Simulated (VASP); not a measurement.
A periodic (001) film of SiC (zinc blende) strained in the plane along one face diagonal of the cubic cell, with the other in-plane face diagonal held at its unstrained length, normal axis and ions relaxed with LDA. Gaps from mBJ in VASP (PAW), over mesh and path in the film cell's folded zone.

| strain (%) | gap (eV) |
|---|---|
| -1 | 2.230 |
| +1 | 2.224 |

Problem. Take the line through the two rows and predict the gap at -2 %.

Solution. The slope is -0.003 eV per cent, which gives 2.227 + (-0.003)(-2) = 2.23 eV. The run gave 2.12 eV, -0.12 eV from the line, so the dependence isn't linear over this range. At +2 % the gap is 2.12 eV too: it falls with strain of either sign, as strain splits the degenerate band edges. The two rows lie on opposite sides of a maximum, which a line through them can't show.

Runs of the series that failed, ran out of time, didn't relax or are held back are left out.

The compound is SiC in the zinc blende structure.
